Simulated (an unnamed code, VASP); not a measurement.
# InGaSbAs: VASP beside the unnamed code, part 2 of 2

One calculation is typed for both programs; each brings its own data sets. How far apart do they land? The cell is generated by rule, not measured, and may not be a known phase. The cell is taken from a series of runs on this material, whose earlier steps may have relaxed, scaled, displaced or heated it; both programs get it as it stands.

VASP 6.6.1 and the unnamed code.

So far: Set-up; VASP: relaxation of cell and atoms, LDA.

The structure was built from a prototype and need not be the compound's stable phase.

### 3. The unnamed code: relaxation of cell and atoms, LDA

Level of this step: the unnamed code beside VASP: Kohn-Sham DFT, plane waves, LDA (unnamed code).

The unnamed code runs on its PAW soft_1 files.

The same cell, functional (in two slightly different forms), mesh and smearing now go to the unnamed code, which takes its cutoff from its data sets.

The input, input.yaml:

```yaml
crystal:
  lattice:
    - [4.273585277, 0.0, 0.0]
    - [0.0, 4.2655067187, 0.0]
    - [0.0, 0.0, 36.2242085088]
  atoms:
    - { symbol: In, position: [0.0, 0.0, 0.0038715076] }
    - { symbol: As, position: [0.5, 0.0, 0.0452303365] }
    - { symbol: In, position: [0.5, 0.5, 0.0869776654] }
    - { symbol: As, position: [0.0, 0.5, 0.1283243361] }
    - { symbol: In, position: [0.0, 0.0, 0.1699534969] }
    - { symbol: As, position: [0.5, 0.0, 0.2113348229] }
    - { symbol: In, position: [0.5, 0.5, 0.2529196686] }
    - { symbol: As, position: [0.0, 0.5, 0.294323718] }
    - { symbol: In, position: [0.0, 0.0, 0.3358795256] }
    - { symbol: As, position: [0.5, 0.0, 0.3773120887] }
    - { symbol: In, position: [0.5, 0.5, 0.4188113034] }
    - { symbol: As, position: [0.0, 0.5, 0.4606348739] }
    - { symbol: Ga, position: [0.0, 0.0, 0.4964982215] }
    - { symbol: Sb, position: [0.5, 0.0, 0.5382050499] }
    - { symbol: Ga, position: [0.5, 0.5, 0.5799015208] }
    - { symbol: Sb, position: [0.0, 0.5, 0.6216829817] }
    - { symbol: Ga, position: [0.0, 0.0, 0.6634992517] }
    - { symbol: Sb, position: [0.5, 0.0, 0.7052489728] }
    - { symbol: Ga, position: [0.5, 0.5, 0.7471126577] }
    - { symbol: Sb, position: [0.0, 0.5, 0.7888439973] }
    - { symbol: Ga, position: [0.0, 0.0, 0.8307501982] }
    - { symbol: Sb, position: [0.5, 0.0, 0.8724502161] }
    - { symbol: Ga, position: [0.5, 0.5, 0.914451597] }
    - { symbol: Sb, position: [0.0, 0.5, 0.9557819916] }
kpoints:
  mp_grid: { grid: [8, 8, 1] }
hamiltonian:
  xc: lda
  pseudopotentials: { kind: paw, paw: { folder: soft_1 }, xc_functional: pbe }
scf:
  occupations: { method: gaussian, width: 0.02 }
output:
  forces: true
  stress: true
  eigenvalues: true
relax:
  adjacent_minimum: "off"
  f_tol: 0.001
  max_steps: 60
  cell: { stress_tol: 0.01 }
```

Launch:

```bash
> dft run input.yaml --threads 8 --pin off --max-ram 20480MiB --backend cpu --events-out ev --progress --plain --runs-dir out
```

Numbers of over 12 decimals in the logs are rounded to 6 here.

Output:

```text
Engine: dft, aarch64-unknown-linux-gnu
Pseudopotentials: kind: paw
Pseudopotential: In, paw, valence charge 13, recommended cutoff 420 eV (normal), soft_1/In.paw
Pseudopotential: As, paw, valence charge 15, recommended cutoff 420 eV (normal), soft_1/As.paw
Pseudopotential: Ga, paw, valence charge 13, recommended cutoff 420 eV (normal), soft_1/Ga.paw
Pseudopotential: Sb, paw, valence charge 15, recommended cutoff 420 eV (normal), soft_1/Sb.paw
Functional definition: SPW92
  exchange = slater_x
  correlation = pw_c
Crystal: 24 atoms, lattice volume = 660.331 Å³
Basis set: ecut = 420 eV, 12849 PW (Γ)
Bands: 202, of which v1, the nominal top of the filled ones, is band 168 counted from 1 (167 counted from 0)
Symmetry: 4 space group operations
Space group: Pmm2 (ITA 25), of the structure as read, at distance tolerance 8.7e-5 Å
k-points: 25 of 64
Non-local potential: In, projectors of the file, l = 0: 2, l = 1: 2, l = 2: 2, l = 3: 1
Non-local potential: As, projectors of the file, l = 0: 2, l = 1: 2, l = 2: 3, l = 3: 1
Non-local potential: Ga, projectors of the file, l = 0: 2, l = 1: 2, l = 2: 3, l = 3: 1
Non-local potential: Sb, projectors of the file, l = 0: 2, l = 1: 2, l = 2: 2, l = 3: 1
PAW form: soft (Blöchl's): semilocal exchange-correlation on the pseudo side does not see the compensation charge
PAW frozen core: In, regenerated for the run's functional, and the local potential with it (the file was generated under x = pbe(κ = 0.804, μ = 0.219515), c = pbe(β = 0.066725))
PAW frozen core: As, regenerated for the run's functional, and the local potential with it (the file was generated under x = pbe(κ = 0.804, μ = 0.219515), c = pbe(β = 0.066725))
PAW frozen core: Ga, regenerated for the run's functional, and the local potential with it (the file was generated under x = pbe(κ = 0.804, μ = 0.219515), c = pbe(β = 0.066725))
PAW frozen core: Sb, regenerated for the run's functional, and the local potential with it (the file was generated under x = pbe(κ = 0.804, μ = 0.219515), c = pbe(β = 0.066725))
PAW one-centre angular grid: In, 590 points (default); XC on 64 Gauss nodes
PAW one-centre angular grid: As, 590 points (default); XC on 64 Gauss nodes
PAW one-centre angular grid: Ga, 590 points (default); XC on 64 Gauss nodes
PAW one-centre angular grid: Sb, 590 points (default); XC on 64 Gauss nodes
Initial density: superposition of atomic densities (chi_scale 0.1, normalization cell, long waves of neutral atoms (reshape's long-wave potential 2.62 eV rms, cloud 2.81 Å wide))
Initial wavefunctions: pseudopotential atomic-orbital guess
Functional: x = slater, c = lda
SCF iter   1: F=—  HF=-121647.982128 eV  |F-HF|=—  |Δ(HF+E_count)|=         —  Δρ=3.02e-2  dr2=5.07e0  ethr=3.10e-3  ⟨swp⟩=6.0  Hψ=20695  notcnv=0  defer=38
preconditioner: auto → Resta (q_TF=auto, 2.438 Å⁻¹)  ε∞=3.3  [insulator: Δε(μ)=0.050 eV  Ē_g=13.973 eV  σ=0.020 eV  W_gap=0.92  n_scr=180 (ndim 8)  ℏωp=21.2 eV  f_vac=0.006  D(μ)=0.50/eV (n_scr^D=4)  ε∞_Penn≈3.3]
SCF iter   2: F=—  HF=-121646.942910 eV  |F-HF|=—  |Δ(HF+E_count)|=    1.04e0  Δρ=1.72e-2  dr2=1.79e0  ethr=1.51e-3  ⟨swp⟩=2.0  Hψ=5982  notcnv=0  defer=692
SCF iter   3: F=—  HF=-121646.431201 eV  |F-HF|=—  |Δ(HF+E_count)|=   5.12e-1  Δρ=1.70e-3  dr2=2.98e-2  ethr=5.32e-4  ⟨swp⟩=2.3  Hψ=5703  notcnv=0  defer=692
SCF iter   4: F=—  HF=-121646.432573 eV  |F-HF|=—  |Δ(HF+E_count)|=   1.37e-3  Δρ=8.28e-4  dr2=5.87e-3  ethr=8.86e-6  ⟨swp⟩=2.0  Hψ=8717  notcnv=0  defer=692
SCF iter   5: F=—  HF=-121646.433365 eV  |F-HF|=—  |Δ(HF+E_count)|=   7.92e-4  Δρ=2.49e-4  dr2=4.94e-4  ethr=1.75e-6  ⟨swp⟩=2.0  Hψ=8676  notcnv=0  defer=692
SCF iter   6: F=—  HF=-121646.433082 eV  |F-HF|=—  |Δ(HF+E_count)|=   2.83e-4  Δρ=9.48e-5  dr2=4.40e-5  ethr=1.47e-7  ⟨swp⟩=2.0  Hψ=8558  notcnv=0  defer=692
SCF iter   7: F=—  HF=-121646.433181 eV  |F-HF|=—  |Δ(HF+E_count)|=   9.90e-5  Δρ=4.15e-5  dr2=8.06e-6  ethr=1.31e-8  ⟨swp⟩=2.0  Hψ=7743  notcnv=0  defer=692
SCF iter   8: F=—  HF=-121646.433183 eV  |F-HF|=—  |Δ(HF+E_count)|=   1.58e-6  Δρ=1.26e-5  dr2=9.24e-7  ethr=2.40e-9  ⟨swp⟩=2.0  Hψ=8558  notcnv=0  defer=692
SCF iter   9: F=-121646.433183 eV  HF=-121646.433183 eV  |F-HF|=1.14e-8  |Δ(HF+E_count)|=   2.76e-7  Δρ=2.42e-6  dr2=5.46e-8  ethr=2.98e-11  ⟨swp⟩=10.3  Hψ=31270  notcnv=0
SCF 1 converged in 9 iterations: F = -121646.433183 eV  dr2 = 5.46e-8
  greatest PAW one-centre occupation: 0.999 electrons in one spin orbital (limit 2), on the As atom at site 11 (counted from 0), in its partial waves of l = 2
relax step   1: F+E_penalty+E_count = -121646.43318309 eV  Δ(F+E_penalty+E_count) = +0.000e0 eV  max|allowed force component| = 4.668e-4 eV/Å  Δτ_max = 0.0000 Å  P = -0.001 GPa  Ω = 660.331 Å³  (9 SCF iters, dr2 threshold 1.00e-7 eV, accepted)
Initial density: handed on by an earlier stage of this run
[...]
k-point 1: bands = [... 164 lower, 7.4039, 7.4603, 7.5567, 7.7418, 8.5663, 8.7542, 8.9381, 8.9978, ... 30 higher]
  k-point 2: bands = [... 164 lower, 7.0048, 7.1729, 7.2932, 7.5241, 8.6974, 8.7666, 8.8655, 8.9439, ... 30 higher]
  k-point 24: bands = [... 164 lower, 5.1993, 5.2041, 5.2058, 5.2086, 8.8991, 8.9249, 8.9694, 8.9880, ... 30 higher]
--- Relaxed structure (1 steps of the walk, 1 accepted, 1 SCFs on fresh bases) ---
  F+E_penalty+E_count = -121646.43318312 eV   max|allowed force component| = 4.637e-4 eV/Å   (the final SCF, on the basis selected at the relaxed cell)
  cell:  # Å, volume = 660.3313 Å³
    - [4.273585277, 0.0, 0.0]
    - [0.0, 4.2655067187, 0.0]
    - [0.0, 0.0, 36.2242085088]
  atoms:
    - { symbol: In, position: [0.0, 0.0, 0.00387151] }
    - { symbol: As, position: [0.500000, 0.0, 0.0452303365] }
    - { symbol: In, position: [0.500000, 0.5, 0.0869776654] }
    - { symbol: As, position: [0.0, 0.5, 0.1283243361] }
    - { symbol: In, position: [0.0, 0.0, 0.1699534969] }
    - { symbol: As, position: [0.500000, 0.0, 0.2113348229] }
    - { symbol: In, position: [0.500000, 0.5, 0.2529196686] }
    - { symbol: As, position: [0.0, 0.5, 0.294323718] }
    - { symbol: In, position: [0.0, 0.0, 0.3358795256] }
    - { symbol: As, position: [0.500000, 0.0, 0.3773120887] }
    - { symbol: In, position: [0.500000, 0.5, 0.4188113034] }
    - { symbol: As, position: [0.0, 0.5, 0.4606348739] }
    - { symbol: Ga, position: [0.0, 0.0, 0.496498] }
    - { symbol: Sb, position: [0.500000, 0.0, 0.5382050499] }
    - { symbol: Ga, position: [0.500000, 0.5, 0.5799015208] }
    - { symbol: Sb, position: [0.0, 0.5, 0.6216829817] }
    - { symbol: Ga, position: [0.0, 0.0, 0.6634992517] }
    - { symbol: Sb, position: [0.500000, 0.0, 0.7052489728] }
    - { symbol: Ga, position: [0.500000, 0.5, 0.7471126577] }
    - { symbol: Sb, position: [0.0, 0.5, 0.7888439973] }
    - { symbol: Ga, position: [0.0, 0.0, 0.8307501982] }
    - { symbol: Sb, position: [0.500000, 0.0, 0.8724502161] }
    - { symbol: Ga, position: [0.500000, 0.5, 0.914451597] }
    - { symbol: Sb, position: [0.0, 0.5, 0.9557819916] }
```

Wall time 5.2 min (8 threads of Arm Neoverse N1, shared host); peak memory 5.9 GiB.

The column dr2 measures how far the density is from self-consistency, as an energy; F and HF (Harris–Foulkes) agree once it is small.

### 4. Differences

Known differences besides the potentials themselves: the data sets hold 336 valence electrons in the unnamed code (on its PAW soft_1 files) and 216 in VASP; the cutoff is 420 eV in the unnamed code and 500 eV in VASP; VASP's log shows a relativistic correction to its local exchange, the unnamed code's none. Total energies have different zeros and are not compared.

Both answers:

```csv
quantity,unnamed code,VASP,difference
volume (Å³),660.33,662.14,-0.27 %
"edge a after relaxation, in the typed setting (Å)",4.274,4.277,-0.09 %
"edge b after relaxation, in the typed setting (Å)",4.266,4.269,-0.09 %
"edge c after relaxation, in the typed setting (Å)",36.224,36.257,-0.09 %
```

### 5. Outcome

```
difference in volume (relaxation of cell and atoms, LDA) : -0.27 %
```

The difference in volume is -0.27 % (relaxation of cell and atoms, LDA), within the 1.2 % picked in this series as the mark of a large difference, as far as the stopping tolerances let one tell. The data sets hold unlike numbers of valence electrons (336 in the unnamed code and 216 in VASP), so part of the differences may come from the potentials. Such differences can come from data sets, numerical settings and the points named under the comparisons, not from the functional's error against experiment.

[Lines on the potential files, build, host, timing and source positions are cut from VASP's logs without a mark.]

[Logs are printed without paths, hosts, clocks, repeated set-up lines and the standing remarks that a program may print on its own settings, such as how far it seeks lower states.]

[Hosts, paths, dates, database ids (printed as entryN), source tags and the programs' standing remarks are cut or masked in the printed files.]

[VASP runs that did not converge can be left out without a line of their own.]
